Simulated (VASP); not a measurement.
These are PBE GGA, VASP's PBE PAW potentials (set 64) (plane waves; VASP) values and carry that method's errors.

Input for VASP

File KPOINTS:
```
Regular mesh
0
Gamma
1 1 1
0 0 0
```

### POSCAR
```
AlZn31Se32
1.0
 11.4825331932   0.0000000000   0.0000000000
  0.0000000000  11.4825331932   0.0000000000
  0.0000000000   0.0000000000  11.4825331932
Zn Se Al
31 32 1
Direct
  0.5000000000   0.0000000000   0.0000000000
  0.7500000000   0.2500000000   0.0000000000
  0.7500000000   0.0000000000   0.2500000000
  0.0000000000   0.0000000000   0.0000000000
  0.2500000000   0.2500000000   0.0000000000
  0.5000000000   0.5000000000   0.0000000000
  0.7500000000   0.7500000000   0.0000000000
  0.2500000000   0.0000000000   0.2500000000
  0.5000000000   0.2500000000   0.2500000000
  0.7500000000   0.5000000000   0.2500000000
  0.5000000000   0.0000000000   0.5000000000
  0.7500000000   0.2500000000   0.5000000000
  0.7500000000   0.0000000000   0.7500000000
  0.0000000000   0.5000000000   0.0000000000
  0.2500000000   0.7500000000   0.0000000000
  0.0000000000   0.2500000000   0.2500000000
  0.2500000000   0.5000000000   0.2500000000
  0.5000000000   0.7500000000   0.2500000000
  0.0000000000   0.0000000000   0.5000000000
  0.2500000000   0.2500000000   0.5000000000
  0.7500000000   0.7500000000   0.5000000000
  0.2500000000   0.0000000000   0.7500000000
  0.5000000000   0.2500000000   0.7500000000
  0.7500000000   0.5000000000   0.7500000000
  0.0000000000   0.7500000000   0.2500000000
  0.0000000000   0.5000000000   0.5000000000
  0.2500000000   0.7500000000   0.5000000000
  0.0000000000   0.2500000000   0.7500000000
  0.2500000000   0.5000000000   0.7500000000
  0.5000000000   0.7500000000   0.7500000000
  0.0000000000   0.7500000000   0.7500000000
  0.6250000000   0.1250000000   0.1250000000
  0.8750000000   0.3750000000   0.1250000000
  0.8750000000   0.1250000000   0.3750000000
  0.1250000000   0.1250000000   0.1250000000
  0.3750000000   0.3750000000   0.1250000000
  0.6250000000   0.6250000000   0.1250000000
  0.8750000000   0.8750000000   0.1250000000
  0.3750000000   0.1250000000   0.3750000000
  0.6254110000   0.3791210000   0.3785040000
  0.8750000000   0.6250000000   0.3750000000
  0.6250000000   0.1250000000   0.6250000000
  0.8750000000   0.3750000000   0.6250000000
  0.8750000000   0.1250000000   0.8750000000
  0.1250000000   0.6250000000   0.1250000000
  0.3750000000   0.8750000000   0.1250000000
  0.1250000000   0.3750000000   0.3750000000
  0.3759330000   0.6266830000   0.3753560000
  0.6250000000   0.8750000000   0.3750000000
  0.1250000000   0.1250000000   0.6250000000
  0.3760700000   0.3791300000   0.6264600000
  0.6229020000   0.6213890000   0.6265330000
  0.8750000000   0.8750000000   0.6250000000
  0.3750000000   0.1250000000   0.8750000000
  0.6250000000   0.3750000000   0.8750000000
  0.8750000000   0.6250000000   0.8750000000
  0.1250000000   0.8750000000   0.3750000000
  0.1250000000   0.6250000000   0.6250000000
  0.3750000000   0.8750000000   0.6250000000
  0.1250000000   0.3750000000   0.8750000000
  0.3750000000   0.6250000000   0.8750000000
  0.6250000000   0.8750000000   0.8750000000
  0.1250000000   0.8750000000   0.8750000000
  0.4995310000   0.4975700000   0.5034010000
```

**INCAR**
```
! general
SYSTEM   =  AlZn31Se32
PREC     =  Normal
ENCUT    =  400
LREAL    =  Auto
LASPH    =  .TRUE.   ! aspherical one-centre terms
ISYM     =  0
NELECT   =  569.0

! electronic loop
EDIFF    =  1E-5   ! SCF stop (eV)
NELM     =  100
NELMIN   =  4
ALGO     =  Fast   ! Davidson, then RMM-DIIS
LMAXMIX  =  4   ! l cut-off of mixed one-centre charges

! smearing
ISMEAR   =  0   ! Gaussian
SIGMA    =  0.05

! functional
GGA      =  PE

! spin
ISPIN    =  2   ! spin-polarised
MAGMOM   =  64*0.0156
NUPDOWN  =  1

! ions
IBRION   =  2
NSW      =  60   ! most ionic steps
ISIF     =  2   ! forces and stress, cell fixed
EDIFFG   =  -0.03

! output
LWAVE    =  .FALSE.
LCHARG   =  .FALSE.
LORBIT   =  10
```

POTCAR, in this order: Zn Se Al (PBE.64 set). Program: vasp_gam.

Output of the run:

File OSZICAR:
```
       N       E                     dE             d eps       ncg     rms          rms(c)
DAV:   1     0.690284121837E+04    0.69028E+04   -0.21742E+05  1364   0.181E+03
DAV:   2     0.132121845282E+04   -0.55816E+04   -0.54221E+04  1364   0.501E+02
DAV:   3    -0.365734647039E+02   -0.13578E+04   -0.12667E+04  1502   0.199E+02
DAV:   4    -0.192531146699E+03   -0.15596E+03   -0.15336E+03  1552   0.679E+01
DAV:   5    -0.197071993201E+03   -0.45408E+01   -0.45103E+01  1512   0.109E+01    0.282E+01
RMM:   6    -0.187875378898E+03    0.91966E+01   -0.26331E+01  1364   0.108E+01    0.210E+01
RMM:   7    -0.187210909533E+03    0.66447E+00   -0.11248E+01  1364   0.598E+00    0.599E+00
RMM:   8    -0.187363197383E+03   -0.15229E+00   -0.17534E+00  1387   0.238E+00    0.287E+00
RMM:   9    -0.187278724578E+03    0.84473E-01   -0.37492E-01  1364   0.150E+00    0.137E+00
RMM:  10    -0.187275928532E+03    0.27960E-02   -0.78780E-02  1364   0.559E-01    0.519E-01
RMM:  11    -0.187276419438E+03   -0.49091E-03   -0.22018E-02  1425   0.293E-01    0.201E-01
RMM:  12    -0.187277040283E+03   -0.62085E-03   -0.49256E-03  1364   0.137E-01    0.111E-01
RMM:  13    -0.187277103273E+03   -0.62990E-04   -0.84231E-04  1395   0.551E-02    0.435E-02
RMM:  14    -0.187277057987E+03    0.45287E-04   -0.16550E-04  1370   0.236E-02    0.292E-02
RMM:  15    -0.187277060170E+03   -0.21837E-05   -0.90314E-05  1120   0.150E-02
   1 F= -.18727706E+03 E0= -.18725937E+03  d E =-.187277E+03  mag=     1.0000
       N       E                     dE             d eps       ncg     rms          rms(c)
DAV:   1    -0.187326012910E+03   -0.48955E-01   -0.11805E+01  1504   0.573E+00    0.765E-01
RMM:   2    -0.187340315157E+03   -0.14302E-01   -0.16591E-01  1364   0.679E-01    0.268E-01
RMM:   3    -0.187341734115E+03   -0.14190E-02   -0.21000E-02  1380   0.261E-01    0.181E-01
RMM:   4    -0.187341868553E+03   -0.13444E-03   -0.38573E-03  1420   0.125E-01    0.149E-01
RMM:   5    -0.187341819909E+03    0.48644E-04   -0.96051E-04  1372   0.597E-02    0.451E-02
RMM:   6    -0.187341846328E+03   -0.26420E-04   -0.24214E-04  1326   0.246E-02    0.233E-02
RMM:   7    -0.187341842985E+03    0.33432E-05   -0.53657E-05   996   0.115E-02
   2 F= -.18734184E+03 E0= -.18732326E+03  d E =-.647828E-01  mag=     1.0000
       N       E                     dE             d eps       ncg     rms          rms(c)
DAV:   1    -0.187351908445E+03   -0.10062E-01   -0.60056E+00  1456   0.409E+00    0.551E-01
RMM:   2    -0.187358671824E+03   -0.67634E-02   -0.80271E-02  1364   0.480E-01    0.184E-01
RMM:   3    -0.187359293342E+03   -0.62152E-03   -0.98987E-03  1376   0.182E-01    0.127E-01
RMM:   4    -0.187359336129E+03   -0.42787E-04   -0.16966E-03  1397   0.866E-02    0.103E-01
RMM:   5    -0.187359315234E+03    0.20895E-04   -0.46124E-04  1369   0.413E-02    0.323E-02
RMM:   6    -0.187359327939E+03   -0.12704E-04   -0.11606E-04  1212   0.171E-02    0.164E-02
RMM:   7    -0.187359326524E+03    0.14151E-05   -0.24483E-05   893   0.801E-03
   3 F= -.18735933E+03 E0= -.18734041E+03  d E =-.822664E-01  mag=     1.0000
       N       E                     dE             d eps       ncg     rms          rms(c)
DAV:   1    -0.187359670509E+03   -0.34257E-03   -0.44263E-01  1486   0.111E+00    0.149E-01
RMM:   2    -0.187360165836E+03   -0.49533E-03   -0.58904E-03  1364   0.131E-01    0.490E-02
RMM:   3    -0.187360209605E+03   -0.43769E-04   -0.72217E-04  1373   0.496E-02    0.341E-02
RMM:   4    -0.187360212606E+03   -0.30005E-05   -0.12343E-04  1277   0.233E-02    0.275E-02
RMM:   5    -0.187360211317E+03    0.12887E-05   -0.34305E-05   962   0.115E-02
   4 F= -.18736021E+03 E0= -.18734124E+03  d E =-.831511E-01  mag=     1.0000
       N       E                     dE             d eps       ncg     rms          rms(c)
DAV:   1    -0.187364250532E+03   -0.40379E-02   -0.12284E+00  1424   0.191E+00    0.257E-01
RMM:   2    -0.187365785266E+03   -0.15347E-02   -0.17772E-02  1365   0.234E-01    0.824E-02
RMM:   3    -0.187365943501E+03   -0.15823E-03   -0.22108E-03  1373   0.888E-02    0.607E-02
RMM:   4    -0.187365950334E+03   -0.68333E-05   -0.35384E-04  1398   0.413E-02    0.469E-02
RMM:   5    -0.187365943354E+03    0.69796E-05   -0.95727E-05  1247   0.199E-02
   5 F= -.18736594E+03 E0= -.18734651E+03  d E =-.573204E-02  mag=     1.0000
       N       E                     dE             d eps       ncg     rms          rms(c)
DAV:   1    -0.187366673705E+03   -0.72337E-03   -0.96734E-01  1464   0.170E+00    0.231E-01
RMM:   2    -0.187367892705E+03   -0.12190E-02   -0.14190E-02  1364   0.209E-01    0.761E-02
RMM:   3    -0.187368027631E+03   -0.13493E-03   -0.17943E-03  1373   0.794E-02    0.558E-02
RMM:   4    -0.187368034863E+03   -0.72325E-05   -0.28850E-04  1398   0.374E-02    0.423E-02
RMM:   5    -0.187368030068E+03    0.47952E-05   -0.75728E-05  1183   0.178E-02
   6 F= -.18736803E+03 E0= -.18734823E+03  d E =-.781875E-02  mag=     1.0000
       N       E                     dE             d eps       ncg     rms          rms(c)
DAV:   1    -0.187368040197E+03   -0.53338E-05   -0.48545E-02  1528   0.381E-01    0.536E-02
RMM:   2    -0.187368102336E+03   -0.62138E-04   -0.74178E-04  1365   0.480E-02    0.195E-02
RMM:   3    -0.187368110711E+03   -0.83751E-05   -0.10029E-04  1193   0.184E-02    0.138E-02
RMM:   4    -0.187368111518E+03   -0.80738E-06   -0.17412E-05   823   0.958E-03
   7 F= -.18736811E+03 E0= -.18734823E+03  d E =-.790020E-02  mag=     1.0000
       N       E                     dE             d eps       ncg     rms          rms(c)
DAV:   1    -0.187368838169E+03   -0.72746E-03   -0.37772E-01  1416   0.108E+00    0.957E-02
RMM:   2    -0.187369071384E+03   -0.23322E-03   -0.26726E-03  1368   0.994E-02    0.340E-02
RMM:   3    -0.187369100741E+03   -0.29356E-04   -0.36100E-04  1376   0.368E-02    0.261E-02
RMM:   4    -0.187369101665E+03   -0.92465E-06   -0.55144E-05  1188   0.174E-02
   8 F= -.18736910E+03 E0= -.18734905E+03  d E =-.990147E-03  mag=     1.0000
```

OUTCAR:
```
------------------------ aborting loop because EDIFF is reached ----------------------------------------
  FORCE on cell =-STRESS in cart. coord.  units (eV):
  Direction    XX          YY          ZZ          XY          YZ          ZX
  --------------------------------------------------------------------------------------
  Total       27.0745562     27.0663686     27.0950512      0.0605625     -0.0485992      0.0625066
  in kB       28.6522545     28.6435898     28.6739438      0.0640916     -0.0514312      0.0661490
  external PRESSURE =      28.6565961 kB  Pullay stress =       0.0000000 kB
  volume of cell :     1513.96
      direct lattice vectors                 reciprocal lattice vectors
    11.482533193  0.000000000  0.000000000     0.087088797  0.000000000  0.000000000
     0.000000000 11.482533193  0.000000000     0.000000000  0.087088797  0.000000000
     0.000000000  0.000000000 11.482533193     0.000000000  0.000000000  0.087088797
  FREE ENERGIE OF THE ION-ELECTRON SYSTEM (eV)
  ---------------------------------------------------
  free  energy   TOTEN  =      -187.3691016654 eV

  energy  without entropy=     -187.3289889463  energy(sigma->0) =     -187.34904531

 total charge

# of ion       s       p       d       tot
------------------------------------------
    1        0.549   0.411   9.780  10.739
    2        0.539   0.421   9.782  10.742
    3        0.539   0.421   9.782  10.741
    4        0.547   0.416   9.781  10.744
    5        0.539   0.421   9.782  10.741
    6        0.549   0.419   9.781  10.748
    7        0.539   0.421   9.782  10.742
    8        0.539   0.420   9.782  10.741
    9        0.540   0.417   9.781  10.738
   10        0.541   0.417   9.781  10.739
   11        0.548   0.418   9.781  10.747
   12        0.540   0.418   9.781  10.739
   13        0.539   0.421   9.782  10.742
   14        0.549   0.412   9.780  10.740
   15        0.539   0.421   9.782  10.742
   16        0.539   0.421   9.782  10.741
   17        0.540   0.417   9.781  10.739
   18        0.541   0.417   9.781  10.739
   19        0.549   0.411   9.780  10.739
   20        0.540   0.418   9.781  10.740
   21        0.540   0.417   9.781  10.739
   22        0.539   0.421   9.782  10.742
   23        0.541   0.418   9.781  10.740
   24        0.541   0.418   9.781  10.740
   25        0.539   0.421   9.782  10.742
   26        0.549   0.418   9.781  10.748
   27        0.541   0.418   9.781  10.740
   28        0.539   0.421   9.782  10.742
   29        0.541   0.418   9.781  10.740
   30        0.541   0.418   9.781  10.740
   31        0.539   0.421   9.782  10.742
   32        1.449   2.414   0.027   3.890
   33        1.449   2.414   0.027   3.891
   34        1.449   2.414   0.027   3.891
   35        1.448   2.417   0.027   3.892
   36        1.448   2.419   0.027   3.894
   37        1.448   2.419   0.028   3.895
   38        1.448   2.417   0.027   3.892
   39        1.448   2.418   0.027   3.894
   40        1.453   2.420   0.026   3.899
   41        1.448   2.419   0.028   3.895
   42        1.448   2.419   0.028   3.895
   43        1.448   2.419   0.028   3.895
   44        1.448   2.417   0.027   3.892
   45        1.449   2.415   0.027   3.891
   46        1.449   2.415   0.027   3.891
   47        1.448   2.419   0.027   3.895
   48        1.453   2.420   0.026   3.899
   49        1.448   2.419   0.027   3.895
   50        1.449   2.415   0.027   3.891
   51        1.453   2.420   0.026   3.900
   52        1.453   2.420   0.026   3.900
   53        1.449   2.414   0.027   3.891
   54        1.449   2.415   0.027   3.891
   55        1.448   2.419   0.028   3.895
   56        1.449   2.415   0.027   3.891
   57        1.449   2.415   0.027   3.891
   58        1.448   2.419   0.028   3.895
   59        1.448   2.419   0.028   3.895
   60        1.449   2.415   0.027   3.891
   61        1.448   2.419   0.028   3.895
   62        1.449   2.415   0.027   3.891
   63        1.448   2.417   0.027   3.892
   64        0.414   0.327   0.000   0.741
--------------------------------------------------
tot         63.583  90.645 304.087 458.315

 magnetization (x)

# of ion       s       p       d       tot
------------------------------------------
    1        0.018   0.002  -0.000   0.019
    2        0.005   0.001   0.000   0.007
    3        0.005   0.001   0.000   0.007
    4        0.017   0.001  -0.000   0.018
    5        0.005   0.001   0.000   0.007
    6        0.019   0.001  -0.000   0.020
    7        0.005   0.001   0.000   0.007
    8        0.005   0.001   0.000   0.007
    9        0.007   0.002   0.000   0.009
   10        0.007   0.002   0.000   0.009
   11        0.019   0.001  -0.000   0.020
   12        0.007   0.002   0.000   0.009
   13        0.005   0.001   0.000   0.007
   14        0.018   0.002  -0.000   0.019
   15        0.005   0.001   0.000   0.007
   16        0.005   0.001   0.000   0.007
   17        0.007   0.002   0.000   0.009
...
```
(Selected blocks of OUTCAR.)

**CONTCAR**
```
AlZn31Se32
   1.00000000000000
    11.4825331932000001    0.0000000000000000    0.0000000000000000
     0.0000000000000000   11.4825331932000001    0.0000000000000000
     0.0000000000000000    0.0000000000000000   11.4825331932000001
  Zn              Se              Al
    31    32     1
Direct
     0.5000087916881004    0.0001387193311830    0.0000591110117318
     0.7501982840605732    0.2497491168520953    0.0000170163626685
     0.7501790284239810    0.9998993916150499    0.2498694063149462
     0.0000009461962041    0.0000253048150772    0.0000101684292879
     0.2499395503279931    0.2498898893938864    0.0002340270732906
     0.4999683147255974    0.4999664650469912    0.0000912685706115
     0.7501872463235325    0.7502266450124705    0.0001156351755493
     0.2499208989267606    0.0002801837733368    0.2499349884625508
     0.4985441978023713    0.2492814463751353    0.2492781581247033
     0.7514509842440648    0.5022362968492481    0.2487407452153026
     0.4999781729085485    0.0000577137900999    0.4999782485213933
     0.7513829683502028    0.2487431221834973    0.5021172911712252
     0.7501832858763513    0.0001602077742791    0.7501694559536630
     0.9999803171316992    0.4999946770601373    0.0001011906409272
     0.2497475135662481    0.7502704907278469    0.0000285663654795
     0.0001835423004407    0.2498993133815909    0.2499016865053978
     0.2489120751372666    0.4982506088753312    0.2489030150418192
     0.5021437383878287    0.7515082880919201    0.2486429586012169
     0.9999490635086987    0.0000546227426614    0.5000655243731480
     0.2488535037401930    0.2489310628239069    0.4982754306693382
     0.7509016689904161    0.7509012691158065    0.4984716410423197
     0.2498230848012834    0.9999275529960774    0.7501866334424333
     0.5021156944103243    0.2486015822367895    0.7515531742410522
     0.7516649656771470    0.4975923842035784    0.7517607774792413
     0.9998959399626887    0.7502291390177189    0.2498601950684421
     0.0000278581385188    0.4999934423042481    0.4999593982985089
     0.2486445191747439    0.7514880371137619    0.5020189228564320
     0.9999533700153159    0.2497839058743355    0.7501809101760134
     0.2480436713753839    0.5026493832860689    0.7520322647758535
     0.4978731596603907    0.7514703916613336    0.7515252115507872
     0.0000651843542817    0.7502953843955004    0.7501769092508764
     0.6251515484261060    0.1256222063410589    0.1256982275719089
     0.8745163737134435    0.3748467377536541    0.1255339338203894
     0.8745345144641334    0.1255255419480221    0.3748487981798599
     0.1251268797576849    0.1251404530179214    0.1251302551609828
     0.3751023307659581    0.3750417691561849    0.1250530296928813
     0.6250164660840123    0.6250399119377420    0.1248484267095465
     0.8749035840880796    0.8748946129362015    0.1251302848508947
     0.3750801784824165    0.1251046764532746    0.3750546727907021
     0.6231915336138256    0.3775142701958435    0.3775874266812697
     0.8751181416324010    0.6251275325664113    0.3751532236740162
     0.6250299164106125    0.1249136904477796    0.6250536858348636
     0.8752650731968143    0.3749756419620368    0.6250511557784789
     0.8749058001696453    0.1251481809483828    0.8749161335207394
     0.1255210481513263    0.6251935326817266    0.1255841158712256
     0.3748117192449811    0.8745732910826656    0.1255165858696588
     0.1249982331623953    0.3750544376827861    0.3750445844144710
     0.3769488259008454    0.6233551666497014    0.3771441854708382
     0.6250873446511074    0.8750482764258061    0.3751401609155420
     0.1254972356736893    0.1254760219968121    0.6251726479300026
     0.3760987672759042    0.3765059166922339    0.6241819773495825
     0.6231157314042328    0.6230158927853531    0.6239398268596950
     0.8743953539260357    0.8744303886788097    0.6251396178134998
     0.3748237563002271    0.1254443903570602    0.8746168934667558
     0.6250165162940281    0.3749353661683948    0.8752930455886532
     0.8746332744907562    0.6252049489613386    0.8746264327505771
     0.1254920844800893    0.8745880896802366    0.3748156030285454
     0.1247843595621754    0.6251636338139772    0.6249764770823003
     0.3750046088725286    0.8751470070354039    0.6250464204605314
     0.1253342900150306    0.3747860031906791    0.8747443443554462
     0.3750115175105423    0.6251390684511936    0.8753514358564405
     0.6251749868598160    0.8746052823779037    0.8746111254085309
     0.1251307913857991    0.8748949669435067    0.8749206249780778
     0.4993026738462090    0.4999400539589393    0.5010687094968773
```

File OUTCAR:
```
 val. band max:        3.7224626708   @ k =   0.0000   0.0000   0.0000

 cond. band min:       3.7577251594   @ k =   0.0000   0.0000   0.0000


 Fermi energy:         3.7236956651

 spin component 1

 k-point     1 :       0.0000    0.0000    0.0000
  band No.  band energies     occupation
      1     -11.7163      1.00000
      2     -11.3597      1.00000
      3     -11.2477      1.00000
      4     -11.2450      1.00000
      5     -11.2439      1.00000
      6     -11.1799      1.00000
      7     -11.1792      1.00000
      8     -11.0449      1.00000
      9     -11.0436      1.00000
     10     -11.0429      1.00000
     11     -11.0106      1.00000
     12     -10.9207      1.00000
     13     -10.9189      1.00000
     14     -10.9184      1.00000
     15     -10.9177      1.00000
     16     -10.9173      1.00000
     17     -10.9165      1.00000
     18     -10.9083      1.00000
     19     -10.9079      1.00000
     20     -10.8793      1.00000
     21     -10.8786      1.00000
     22     -10.8779      1.00000
     23     -10.8728      1.00000
     24     -10.7193      1.00000
     25     -10.7190      1.00000
     26     -10.7176      1.00000
     27     -10.6449      1.00000
     28     -10.6438      1.00000
     29     -10.6432      1.00000
     30     -10.6244      1.00000
     31     -10.6230      1.00000
     32     -10.6223      1.00000
     33      -5.1064      1.00000
     34      -5.0448      1.00000
     35      -5.0444      1.00000
     36      -5.0402      1.00000
     37      -5.0392      1.00000
     38      -5.0390      1.00000
     39      -5.0131      1.00000
     40      -5.0128      1.00000
     41      -5.0120      1.00000
     42      -5.0005      1.00000
     43      -4.9890      1.00000
     44      -4.9882      1.00000
     45      -4.9866      1.00000
     46      -4.9853      1.00000
     47      -4.9846      1.00000
     48      -4.9778      1.00000
     49      -4.9766      1.00000
...
```

The cell is charged, with a uniform compensating background. The supercell is sampled at Γ alone, which is coarse: total energies, pressure and levels can be off, energies of defects by several tenths of an eV.

The cell is a supercell with a defect, built from ZnSe (zinc blende): Al_Zn, charge -2. Al on Zn is a donor: its own extra electron and the two added ones sit in conduction-band states spread over the cell, so this is not a bound charge state of the defect. The lines "val. band max" and "cond. band min" both give levels inside the conduction band, and their difference is not the gap of ZnSe.
